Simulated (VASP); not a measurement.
Data:

```xyz
5
Lattice="4.1466 0.0000 0.0000 0.0000 4.1466 0.0000 0.0000 0.0000 4.1466" Properties=species:S:1:pos:R:3 pbc="T T T"
Rb     0.0000     0.0000     0.0000
Mn     2.0733     2.0733     2.0733
F      2.0733     0.0000     2.0733
F      0.0000     2.0733     2.0733
F      2.0733     2.0733     0.0000
```

All values below come from PBEsol GGA, VASP's PBE PAW potentials (set 64) (plane waves; VASP). Run with 400 eV cut-off, 7×7×7 Γ-centred mesh, Fermi-Dirac smearing of 0.050 eV, potentials Rb_sv Mn_pv F.

The run has a spin-polarised start. With one Mn per cell, the order is ferromagnetic. Other spin orders were not tried in this run.

What does the run give for the cell moment and energy per atom (σ→0)?

```yaml
cell_moment: 5.00 μB
energy per atom (σ→0): -5.826 eV/atom
```

Give the moment on each site (PAW-sphere projection).

```
site  moment (μB)
----  -----------
Rb1          0.00
Mn2          4.56
F3           0.07
F4           0.07
F5           0.07
```

Total energies compare only between runs with the same potentials, cut-off and functional.

The structure comes from a computed database's RbMnF3 entry (Pm-3m); how it stands against other phases isn't given here. The cell was rescaled from the entry's size and not relaxed at this level, so its lattice constant is not an equilibrium value.
